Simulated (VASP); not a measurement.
# ZnBr2 (R3m) in VASP: further runs

Aim: see how the results for ZnBr2 move with the level of theory and the settings. Levels: LDA, r2SCAN, PBE. Tasks: single point.

Program: VASP 6.6.1. These are calculated values, not measurements. Logs are shortened: lines on timing, memory, paths and dates and some standing lists are left out, and cuts for length are marked.

## (1) The cell of the first run

The structure is trigonal, space group R3m (No. 160). The conventional cell has a = 3.628 Å, b = 3.628 Å, c = 19.642 Å, α = 90.00°, β = 90.00°, γ = 120.00°. Zn (site symmetry 3m) has 6 Br at 2.66 Å and 6 Zn at 3.63 Å within 3.7 Å. Br (site symmetry 3m) has 3 Zn at 2.66 Å and 7 Br at 3.26 to 3.63 Å within 3.7 Å. Within 3.7 Å of Br (site symmetry 3m) lie 3 Zn at 2.66 Å and 7 Br at 3.26 to 3.63 Å.

## (2) Single point, LDA

INCAR

```
SYSTEM = ZnBr2
PREC = Accurate
ENCUT = 500
EDIFF = 1E-6
ISMEAR = 0
SIGMA = 0.01
LREAL = .False.
LASPH = .True.
NELM = 120
ALGO = Normal
ISIF = 2
LWAVE = .False.
LCHARG = .False.
NBANDS = 20
GGA_COMPAT = .False.
```

KPOINTS

```
Automatic mesh
0
Gamma
  4 4 4
  0 0 0
```

POSCAR

```
ZnBr2
1.0
    1.8140475643      1.0473408496      6.5474462421
   -1.8140475643      1.0473408496      6.5474462421
    0.0000000000     -2.0946816991      6.5474462421
Zn Br
1 2
Direct
    0.0000027668      0.0000027668      0.0000027668
    0.4164380186      0.4164380186      0.4164380186
    0.2502258812      0.2502258812      0.2502258812
```

Potentials or basis: VASP PAW LDA potentials, release 64 (Zn, Br).

Run with:

```bash
> cat potpaw_LDA.64/Zn/POTCAR potpaw_LDA.64/Br/POTCAR > POTCAR
> mpirun -np 1 vasp_std > vasp.out
```

OUTCAR:

```text
SYSTEM = ZnBr2
   PREC = Accurate
   ENCUT = 500
   EDIFF = 1E-6
   ISMEAR = 0
   LREAL = .False.
   LASPH = .True.
   NELM = 120
   ISIF = 2

 ion  position               nearest neighbor table
   1  0.000  0.000  0.000-   2 2.66   2 2.66   2 2.66   3 2.66   3 2.66   3 2.66
   2  0.416  0.416  0.416-   1 2.66   1 2.66   1 2.66
   3  0.250  0.250  0.250-   1 2.66   1 2.66   1 2.66

  LATTYP: Found a trigonal (rhomboedric) cell.
 ALAT       =     6.8743540579
 COS(alpha) =     0.8607280863

  Lattice vectors:

 A1 = (   1.8140475643,   1.0473408496,   6.5474462421)
 A2 = (  -1.8140475643,   1.0473408496,   6.5474462421)
 A3 = (   0.0000000000,  -2.0946816991,   6.5474462421)

Analysis of symmetry for initial positions (statically):
=====================================================================
 Subroutine PRICEL returns:
 Original cell was already a primitive cell.

 Routine SETGRP: Setting up the symmetry group for a
 trigonal (rhombohedral) supercell.

 Subroutine GETGRP returns: Found  6 space group operations
 (whereof  6 operations were pure point group operations)
 out of a pool of 12 trial point group operations.

The static configuration has the point symmetry C_3v.

Analysis of symmetry for dynamics (positions and initial velocities):
=====================================================================
 Subroutine PRICEL returns:
 Original cell was already a primitive cell.

 Routine SETGRP: Setting up the symmetry group for a
 trigonal (rhombohedral) supercell.

 Subroutine GETGRP returns: Found  6 space group operations
 (whereof  6 operations were pure point group operations)
 out of a pool of 12 trial point group operations.

The dynamic configuration has the point symmetry C_3v.

 Subroutine INISYM returns: Found  6 space group operations
 (whereof  6 operations are pure point group operations),
 and found     1 'primitive' translations

----------------------------------------------------------------------------------------

                                     Primitive cell

  volume of cell :      74.6380

  direct lattice vectors                    reciprocal lattice vectors
     1.814047564  1.047340850  6.547446242     0.275626731  0.159133167  0.050910435
    -1.814047564  1.047340850  6.547446242    -0.275626731  0.159133167  0.050910435
     0.000000000 -2.094681699  6.547446242     0.000000000 -0.318266335  0.050910435

  length of vectors
     6.874354058  6.874354058  6.874354058     0.322312476  0.322312476  0.322312476

  position of ions in fractional coordinates (direct lattice)
     0.000002767  0.000002767  0.000002767
     0.416438019  0.416438019  0.416438019
     0.250225881  0.250225881  0.250225881

  ion indices of the primitive-cell ions
   primitive index   ion index
                 1           1
                 2           2
                 3           3

----------------------------------------------------------------------------------------

 KPOINTS: Automatic mesh

Automatic generation of k-mesh.
 Grid dimensions read from file:
 generate k-points for:    4    4    4

 Generating k-lattice:

  Cartesian coordinates                     Fractional coordinates (reciprocal lattice)
     0.068906683  0.039783292  0.012727609     0.250000000  0.000000000  0.000000000
    -0.068906683  0.039783292  0.012727609     0.000000000  0.250000000  0.000000000
     0.000000000 -0.079566584  0.012727609    -0.000000000 -0.000000000  0.250000000

  Length of vectors
     0.080578119  0.080578119  0.080578119

  Shift w.r.t. Gamma in fractional coordinates (k-lattice)
     0.000000000  0.000000000  0.000000000

 Subroutine IBZKPT returns following result:
 ===========================================

 Found     13 irreducible k-points:

 Following reciprocal coordinates:
            Coordinates               Weight
  0.000000  0.000000  0.000000      1.000000
  0.250000  0.000000  0.000000      6.000000
  0.500000  0.000000  0.000000      3.000000
  0.250000  0.250000  0.000000      6.000000
  0.500000  0.250000 -0.000000     12.000000
 -0.250000  0.250000  0.000000      6.000000
  0.500000  0.500000  0.000000      3.000000
  0.250000  0.250000  0.250000      2.000000
  0.500000  0.250000  0.250000      6.000000
 -0.250000  0.250000  0.250000      6.000000
  0.500000  0.500000  0.250000      6.000000
 -0.250000  0.500000  0.250000      6.000000
  0.500000  0.500000  0.500000      1.000000
   k-points           NKPTS =     13   k-points in BZ     NKDIM =     13   number of bands    NBANDS=     20
   number of dos      NEDOS =    301   number of ions     NIONS =      3
   total plane-waves  NPLWV = 125000
   dimension x,y,z NGX =    50 NGY =   50 NGZ =   50
   dimension x,y,z NGXF=   100 NGYF=  100 NGZF=  100
   ions per type =               1   2
   NGX,Y,Z   is equivalent  to a cutoff of  12.09, 12.09, 12.09 a.u.
   NGXF,Y,Z  is equivalent  to a cutoff of  24.18, 24.18, 24.18 a.u.
 SYSTEM =  ZnBr2
   PREC   = accura    normal or accurate (medium, high low for compatibility)
   ISTART =      0    job   : 0-new  1-cont  2-samecut
   ICHARG =      2    charge: 1-file 2-atom 10-const
   ISPIN  =      1    spin polarized calculation?
   LNONCOLLINEAR =      F non collinear calculations
   LSORBIT =      F    spin-orbit coupling
   LASPH  =      T    aspherical Exc in radial PAW
   ENCUT  =  500.0 eV  36.75 Ry    6.06 a.u.  12.53 12.53 12.53*2*pi/ulx,y,z
   NELM   =    120;   NELMIN=  2; NELMDL= -5     # of ELM steps
   EDIFF  = 0.1E-05   stopping-criterion for ELM
   LREAL  =      F    real-space projection
   EDIFFG = 0.1E-04   stopping-criterion for IOM
   NSW    =      0    number of steps for IOM
   IBRION =     -1    ionic relax: 0-MD 1-quasi-New 2-CG
   NFREE  =      0    steps in history (QN), initial steepest desc. (CG)
   ISIF   =      2    stress and relaxation
   ISYM   =      2    0-nonsym 1-usesym 2-fastsym
   POTIM  = 0.5000    time-step for ionic-motion
   TEBEG  =    0.0;   TEEND  =   0.0 temperature during run
   PSTRESS=    0.0 pullay stress
   NELECT =      26.0000    total number of electrons
   NUPDOWN=      -1.0000    fix difference up-down
   EMIN   =  10.00;   EMAX   =-10.00  energy-range for DOS
   EFERMI =   0.00;   METHOD = LEGACY
   ISMEAR =     0;   SIGMA  =   0.01  broadening in eV -4-tet -1-fermi 0-gaus
[... 25 lines left out ...]
  ---------------------------------------------------
  ext. energy  EPLUGINS =         0.00000000
  ---------------------------------------------------
  free energy    TOTEN  =        -7.94839126 eV

  energy without entropy =       -7.94839126  energy(sigma->0) =       -7.94839126

 E-fermi :   0.8647     XC(G=0):  -9.4845

 val. band max:        0.8223960424   @ k =   0.5000   0.5000   0.5000
 cond. band min:       2.8549223042   @ k =   0.0000   0.0000   0.0000
 fundamental gap:      2.0325262617
 Fermi energy:         0.8647403164

 k-point     1 :       0.0000    0.0000    0.0000
  band No.  band energies     occupation
      1     -13.9265      2.00000
      2     -13.1458      2.00000
      3      -5.4347      2.00000
      4      -5.3315      2.00000
      5      -5.3315      2.00000
      6      -5.2094      2.00000
[... 12 lines left out ...]
     19      10.5551      0.00000
     20      12.1649      0.00000

 k-point     2 :       0.2500    0.0000    0.0000
  band No.  band energies     occupation
      1     -13.5748      2.00000
      2     -12.9144      2.00000
      3      -5.4287      2.00000
      4      -5.2547      2.00000
      5      -5.2344      2.00000
      6      -5.2184      2.00000
[... 12 lines left out ...]
     19      10.9855      0.00000
     20      11.1512      0.00000

 k-point     3 :       0.5000    0.0000    0.0000
  band No.  band energies     occupation
      1     -13.1628      2.00000
      2     -12.6607      2.00000
      3      -5.4073      2.00000
      4      -5.3009      2.00000
      5      -5.2273      2.00000
      6      -5.1885      2.00000
[... 12 lines left out ...]
     19      11.4002      0.00000
     20      11.6698      0.00000

 k-point     4 :       0.2500    0.2500    0.0000
  band No.  band energies     occupation
      1     -13.5544      2.00000
      2     -12.9414      2.00000
      3      -5.4226      2.00000
      4      -5.2538      2.00000
      5      -5.2347      2.00000
      6      -5.2230      2.00000
[... 12 lines left out ...]
     19      11.1463      0.00000
     20      11.3600      0.00000

 k-point     5 :       0.5000    0.2500   -0.0000
  band No.  band energies     occupation
      1     -13.1456      2.00000
      2     -12.6911      2.00000
      3      -5.3948      2.00000
      4      -5.3416      2.00000
      5      -5.1947      2.00000
      6      -5.1445      2.00000
[... 12 lines left out ...]
     19      10.5975      0.00000
     20      11.6974      0.00000

 k-point     6 :      -0.2500    0.2500    0.0000
  band No.  band energies     occupation
      1     -13.1717      2.00000
      2     -12.6593      2.00000
      3      -5.3958      2.00000
      4      -5.3570      2.00000
      5      -5.1953      2.00000
      6      -5.1359      2.00000
[... 12 lines left out ...]
     19      10.6205      0.00000
     20      11.9703      0.00000

 k-point     7 :       0.5000    0.5000    0.0000
  band No.  band energies     occupation
      1     -13.1130      2.00000
      2     -12.7211      2.00000
      3      -5.3911      2.00000
      4      -5.2984      2.00000
      5      -5.2399      2.00000
      6      -5.1817      2.00000
[... 12 lines left out ...]
     19      10.2178      0.00000
     20      12.5061      0.00000

 k-point     8 :       0.2500    0.2500    0.2500
  band No.  band energies     occupation
      1     -13.8652      2.00000
      2     -13.2296      2.00000
      3      -5.3930      2.00000
      4      -5.3318      2.00000
      5      -5.3318      2.00000
      6      -5.2092      2.00000
[... 12 lines left out ...]
     19      10.5692      0.00000
     20      12.3610      0.00000

 k-point     9 :       0.5000    0.2500    0.2500
  band No.  band energies     occupation
      1     -13.5015      2.00000
      2     -13.0083      2.00000
      3      -5.4061      2.00000
      4      -5.2544      2.00000
      5      -5.2346      2.00000
      6      -5.2321      2.00000
[... 12 lines left out ...]
     19      10.6857      0.00000
     20      11.4323      0.00000

 k-point    10 :      -0.2500    0.2500    0.2500
  band No.  band energies     occupation
      1     -13.1395      2.00000
      2     -12.6893      2.00000
      3      -5.3992      2.00000
      4      -5.2997      2.00000
      5      -5.2328      2.00000
      6      -5.1863      2.00000
[... 12 lines left out ...]
     19      10.4235      0.00000
     20      11.7466      0.00000

 k-point    11 :       0.5000    0.5000    0.2500
  band No.  band energies     occupation
      1     -13.4725      2.00000
      2     -13.0438      2.00000
      3      -5.4004      2.00000
      4      -5.2534      2.00000
      5      -5.2354      2.00000
      6      -5.2349      2.00000
[... 12 lines left out ...]
     19      10.7542      0.00000
     20      11.1836      0.00000

 k-point    12 :      -0.2500    0.5000    0.2500
  band No.  band energies     occupation
      1     -13.1153      2.00000
      2     -12.7271      2.00000
      3      -5.3933      2.00000
      4      -5.3257      2.00000
      5      -5.1936      2.00000
      6      -5.1564      2.00000
[... 12 lines left out ...]
     19      10.3962      0.00000
     20      10.8567      0.00000

 k-point    13 :       0.5000    0.5000    0.5000
  band No.  band energies     occupation
      1     -13.7830      2.00000
      2     -13.3340      2.00000
      3      -5.3579      2.00000
      4      -5.3320      2.00000
      5      -5.3320      2.00000
      6      -5.2090      2.00000
[... 12 lines left out ...]
     19      11.3200      0.00000
     20      12.2949      0.00000

------------------------ aborting loop because EDIFF is reached ----------------------------------------

  FORCE on cell =-STRESS in cart. coord.  units (eV):
  Direction    XX          YY          ZZ          XY          YZ          ZX
  --------------------------------------------------------------------------------------
  -------------------------------------------------------------------------------------
  Total       -0.8649609     -0.8649609     -1.0874740      0.0000000     -0.0000000      0.0000000
  in kB      -18.5672326    -18.5672326    -23.3436931      0.0000000     -0.0000000      0.0000000
  external PRESSURE =     -20.1593861 kB  Pullay stress =       0.0000000 kB

 VOLUME and BASIS-vectors are now :
 -----------------------------------------------------------------------------
  energy-cutoff  :      500.00
  volume of cell :       74.64
      direct lattice vectors                 reciprocal lattice vectors
     1.814047564  1.047340850  6.547446242     0.275626731  0.159133167  0.050910435
    -1.814047564  1.047340850  6.547446242    -0.275626731  0.159133167  0.050910435
     0.000000000 -2.094681699  6.547446242     0.000000000 -0.318266335  0.050910435

 POSITION                                       TOTAL-FORCE (eV/Angst)
 -----------------------------------------------------------------------------------
      0.00000      0.00000      0.00005         0.000000      0.000000      0.000465
      0.00000      0.00000      8.17982         0.000000     -0.000000     -0.233651
      0.00000      0.00000      4.91502         0.000000      0.000000      0.233186
 -----------------------------------------------------------------------------------
    total drift:                               -0.000000     -0.000000     -0.000044

  FREE ENERGIE OF THE ION-ELECTRON SYSTEM (eV)
  ---------------------------------------------------
  free  energy   TOTEN  =        -7.9483912556 eV

  energy  without entropy=       -7.9483912556  energy(sigma->0) =       -7.94839126
```

Wall time 50 s (1 thread of Intel Xeon Platinum 8375C at 2.90GHz (Ice Lake), shared host); peak memory 0.26 GiB.

Results:

```
Free energy            : -7.9484 eV
Pressure               : -2.0 GPa
Largest force          : 0.234 eV/Å
Band gap on the k mesh : 2.03 eV (least direct gap 2.13 eV)
```

Forces on the atoms (eV/Å):
```
Zn   0.000  0.000  0.000
Br   0.000  0.000 -0.234
Br   0.000  0.000  0.233
```

Stress tensor (GPa, compression positive):
```
-1.86  0.00  0.00
 0.00 -1.86  0.00
 0.00  0.00 -2.33
```

Levels at points of the mesh, in eV from the valence-band top:
| k point | band 10 | band 11 | band 12 | band 13 | band 14 | band 15 | band 16 | band 17 |
| --- | --- | --- | --- | --- | --- | --- | --- | --- |
| (0.00, 0.00, 0.00) | -0.43 | -0.43 | -0.10 | -0.10 | 2.03 | 6.12 | 7.87 | 7.87 |
| (0.50, 0.00, 0.00) | -3.00 | -1.51 | -0.69 | -0.31 | 2.41 | 4.53 | 6.51 | 8.27 |
| (0.50, 0.50, 0.00) | -2.83 | -1.66 | -0.76 | -0.48 | 2.77 | 4.86 | 6.53 | 7.74 |
| (0.50, 0.50, 0.50) | -0.51 | -0.51 | 0.00 | 0.00 | 3.10 | 5.58 | 7.81 | 7.81 |

Caveat: the k points lie up to 0.51 Å⁻¹ apart. A k mesh can miss the band edges.

## (3) Single point, r2SCAN

POSCAR is that of step 2.

INCAR.step1

```
ALGO     = Normal         # electronic algorithm
EDIFF    = 1E-5           # SCF threshold, eV
ENCUT    = 550            # plane-wave cutoff, eV
GGA      = PE             # functional
GGA_COMPAT= False        
ISMEAR   = 0              # smearing method
LASPH    = True           # aspherical terms in the spheres
LCHARG   = False          # write CHGCAR
LREAL    = False          # projectors in reciprocal space
LWAVE    = True           # write WAVECAR
NBANDS   = 20             # bands
NELM     = 120            # most SCF steps
PREC     = Accurate       # precision mode
SIGMA    = 0.01           # smearing width, eV
```

INCAR.step2

```
ALGO     = Normal         # electronic algorithm
EDIFF    = 1E-6           # SCF threshold, eV
ENCUT    = 550            # plane-wave cutoff, eV
GGA_COMPAT= False        
ISIF     = 2              # what is computed and relaxed
ISMEAR   = 0              # smearing method
ISTART   = 1            
LASPH    = True           # aspherical terms in the spheres
LCHARG   = False          # write CHGCAR
LMIXTAU  = True         
LREAL    = False          # projectors in reciprocal space
LWAVE    = False          # write WAVECAR
METAGGA  = R2SCAN         # meta-GGA
NBANDS   = 20             # bands
NELM     = 120            # most SCF steps
PREC     = Accurate       # precision mode
SIGMA    = 0.01           # smearing width, eV
```

KPOINTS

```
k-points
0
Gamma
  4 4 4
```

Potentials or basis: VASP PAW PBE potentials, release 64 (Zn, Br).

Run with:

```bash
> cat potpaw_PBE.64/Zn/POTCAR potpaw_PBE.64/Br/POTCAR > POTCAR
> cp INCAR.step1 INCAR
> mpirun -np 1 vasp_std > vasp.out
> cp INCAR.step2 INCAR
> mpirun -np 1 vasp_std > vasp.out
```

Run time: 5.4 min. Hardware: 1 thread of Intel Xeon Platinum 8375C at 2.90GHz (Ice Lake), shared host; peak memory 0.42 GiB.

Results (log left out):

```
Free energy            : -37.7312 eV
Pressure               : 1.2 GPa
Largest force          : 0.006 eV/Å
Band gap on the k mesh : 2.88 eV (least direct gap 2.98 eV)
```

Forces in eV/Å, atoms in the order of the input:
```
Zn   0.000  0.000  0.000
Br   0.000  0.000  0.005
Br   0.000  0.000 -0.006
```

Stress tensor (GPa, compression positive):
```
1.31 0.00 0.00
0.00 1.31 0.00
0.00 0.00 0.95
```

Levels at points of the mesh, in eV from the valence-band top:
| k point | band 9 | band 10 | band 11 | band 12 | band 13 | band 14 | band 15 | band 16 | band 17 | band 18 |
| --- | --- | --- | --- | --- | --- | --- | --- | --- | --- | --- |
| (0.00, 0.00, 0.00) | -0.68 | -0.44 | -0.44 | -0.10 | -0.10 | 2.88 | 7.17 | 8.70 | 8.70 | 9.49 |
| (0.50, 0.00, 0.00) | -3.44 | -2.99 | -1.51 | -0.69 | -0.28 | 3.09 | 5.27 | 7.37 | 9.09 | 9.80 |
| (0.50, 0.50, 0.00) | -3.51 | -2.80 | -1.66 | -0.72 | -0.48 | 3.45 | 5.57 | 7.41 | 8.54 | 9.01 |
| (0.50, 0.50, 0.50) | -2.11 | -0.52 | -0.52 | 0.00 | 0.00 | 3.84 | 6.69 | 8.64 | 8.64 | 9.70 |

Caveat: the k points lie up to 0.51 Å⁻¹ apart; the PAW data sets were made with another functional, which shifts forces and pressure a little. A k mesh can miss the band edges.

## (4) Single point, PBE

INCAR

```
ALGO = Normal ; EDIFF = 1E-6
ENCUT = 500 ; GGA = PE
GGA_COMPAT = F ; ISIF = 2
ISMEAR = 0 ; LASPH = T
LCHARG = T ; LELF = T
LREAL = F ; LVHAR = T
LWAVE = F ; NBANDS = 20
NELM = 120 ; PREC = Accurate
SIGMA = 0.01
```

KPOINTS

```
k-points
0
Gamma
  6 6 6
```

POSCAR is that of step 3.

Run with:

```bash
> cat potpaw_PBE.64/Zn/POTCAR potpaw_PBE.64/Br/POTCAR > POTCAR
> mpirun -np 1 vasp_std > vasp.out
```

Wall time 99 s (1 thread of Intel Xeon Platinum 8375C at 2.90GHz (Ice Lake), shared host); peak memory 0.34 GiB.

It converged, with:

```yaml
Free_energy: -6.2849 eV
Pressure: 2.6 GPa
Largest_force: 0.123 eV/Å
Band_gap_on_the_k_mesh: 2.30 eV (least direct gap 2.40 eV)
```

Forces on the atoms (eV/Å):
```
Zn   0.000  0.000  0.000
Br   0.000  0.000  0.123
Br   0.000  0.000 -0.123
```

Levels at points of the mesh, in eV from the valence-band top:
```tsv
k point	band 11	band 12	band 13	band 14	band 15	band 16
(0.00, 0.00, 0.00)	-0.42	-0.10	-0.10	2.30	6.39	8.06
(0.50, 0.00, 0.00)	-1.48	-0.68	-0.28	2.61	4.75	6.74
(0.50, 0.50, 0.00)	-1.63	-0.72	-0.47	2.96	5.07	6.76
(0.50, 0.50, 0.50)	-0.50	0.00	0.00	3.30	5.90	8.00
```

A k mesh can miss the band edges.

## (5) Summary

```tsv
level	potentials or basis	k mesh	cutoff (eV)	gap on the mesh (eV)	pressure (GPa)	largest force (eV/Å)
LDA	VASP PAW LDA potentials, release 64 (Zn, Br)	4 × 4 × 4	500	2.03	-2.0	0.23
r2SCAN	VASP PAW PBE potentials, release 64 (Zn, Br)	4 × 4 × 4	550	2.88	1.2	0.01
PBE	VASP PAW PBE potentials, release 64 (Zn, Br)	6 × 6 × 6	500	2.30	2.6	0.12
```

Alike in all rows: task single point; no spin polarisation; cell as given; smearing gaussian 0.01 eV.

Caveats: some runs use coarse meshes; the PAW data sets were made with another functional, which shifts forces and pressure a little (at least some runs).

Total energies depend on the potentials used, so only differences within one code and one set of settings carry meaning.
